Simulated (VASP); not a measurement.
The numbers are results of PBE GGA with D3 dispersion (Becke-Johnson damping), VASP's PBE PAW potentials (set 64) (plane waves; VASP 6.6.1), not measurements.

The input files of a VASP run:

**POSCAR**
```
HfSi2
1
    1.8187371158    -7.1724723082    -0.0000000000
    1.8187371158     7.1724723082     0.0000000000
    0.0000000000     0.0000000000     3.6358298808
Si Hf
4 2
Direct
  0.5548736725   0.4451263275   0.2500000000
  0.4451263275   0.5548736725   0.7500000000
  0.2498422110   0.7501577890   0.2500000000
  0.7501577890   0.2498422110   0.7500000000
  0.8952697967   0.1047302033   0.2500000000
  0.1047302033   0.8952697967   0.7500000000
```

### KPOINTS
```
Automatic mesh
0
Gamma
10 10 10
0 0 0
```

INCAR:
```
ALGO = Normal
EDIFF = 1E-7
ENCUT = 400
GGA = PE
ISIF = 2
ISMEAR = -5
IVDW = 12
LASPH = T
LCHARG = T
LEFG = T
LMAXMIX = 6
LORBIT = 11
LREAL = F
LWAVE = F
NEDOS = 601
NELM = 100
PREC = Accurate
SYSTEM = HfSi2
```

POTCAR, in this order: Si Hf_pv (PBE.64 set). Program: vasp_std.

Output

OSZICAR:
```
       N       E                     dE             d eps       ncg     rms          rms(c)
DAV:   1     0.106836928026E+03    0.10684E+03   -0.15732E+04  8256   0.122E+03
DAV:   2    -0.388466951757E+02   -0.14568E+03   -0.14280E+03  9918   0.272E+02
DAV:   3    -0.460357746529E+02   -0.71891E+01   -0.71104E+01 10616   0.430E+01
DAV:   4    -0.461475381257E+02   -0.11176E+00   -0.11173E+00 10064   0.634E+00
DAV:   5    -0.461495270110E+02   -0.19889E-02   -0.20202E-02 10454   0.731E-01    0.682E+01
DAV:   6    -0.449937913217E+02    0.11557E+01   -0.36015E+00  9504   0.860E+00    0.428E+01
DAV:   7    -0.449199911400E+02    0.73800E-01   -0.11969E+00 10026   0.595E+00    0.377E+00
DAV:   8    -0.448745083100E+02    0.45483E-01   -0.32567E-01  9408   0.276E+00    0.975E-01
DAV:   9    -0.448757143322E+02   -0.12060E-02   -0.16428E-02 10230   0.743E-01    0.639E-01
DAV:  10    -0.448751703113E+02    0.54402E-03   -0.26566E-03  9914   0.218E-01    0.355E-01
DAV:  11    -0.448752020648E+02   -0.31754E-04   -0.15424E-04 10164   0.676E-02    0.534E-02
DAV:  12    -0.448752027389E+02   -0.67408E-06   -0.81707E-06 10146   0.164E-02    0.141E-02
DAV:  13    -0.448752002309E+02    0.25080E-05   -0.25166E-06 10238   0.861E-03    0.120E-02
DAV:  14    -0.448752017673E+02   -0.15364E-05   -0.55306E-07  8706   0.346E-03    0.370E-03
DAV:  15    -0.448752011806E+02    0.58673E-06   -0.27615E-08  6612   0.106E-03    0.638E-04
DAV:  16    -0.448752011085E+02    0.72143E-07   -0.52006E-09  6120   0.415E-04
   1 F= -.47713343E+02 E0= -.47713343E+02  d E =0.000000E+00
```

### OUTCAR
```
------------------------ aborting loop because EDIFF is reached ----------------------------------------
 Edisp (eV)   -2.83814
  FORCE on cell =-STRESS in cart. coord.  units (eV):
  Direction    XX          YY          ZZ          XY          YZ          ZX
  --------------------------------------------------------------------------------------
  Total       0.14039    -0.12603    -0.13165     0.00000     0.00000     0.00000
  in kB       2.37117    -2.12875    -2.22361     0.00000     0.00000     0.00000
  external pressure =       -0.66 kB  Pullay stress =        0.00 kB
  volume of cell :       94.86
      direct lattice vectors                 reciprocal lattice vectors
     1.818737116 -7.172472308  0.000000000     0.274916037 -0.069710970  0.000000000
     1.818737116  7.172472308  0.000000000     0.274916037  0.069710970  0.000000000
     0.000000000  0.000000000  3.635829881     0.000000000  0.000000000  0.275040371
  FREE ENERGIE OF THE ION-ELECTRON SYSTEM (eV)
  ---------------------------------------------------
  free  energy   TOTEN  =       -47.7133427775 eV

  energy  without entropy=      -47.7133427775  energy(sigma->0) =      -47.71334278

 total charge

# of ion       s       p       d       tot
------------------------------------------
    1        0.771   0.945   0.000   1.716
    2        0.771   0.945   0.000   1.716
    3        0.751   0.885   0.000   1.635
    4        0.751   0.885   0.000   1.635
    5        0.286   6.451   1.847   8.584
    6        0.286   6.451   1.847   8.584
--------------------------------------------------
tot          3.615  16.560   3.695  23.870
```
(Selected blocks of OUTCAR.)

For a metal the tetrahedron method with Blöchl corrections gives inexact stress and forces.

The structure comes from a measured HfSi2 entry (Cmcm) of the Crystallography Open Database, whose conditions weren't checked. It was relaxed first.
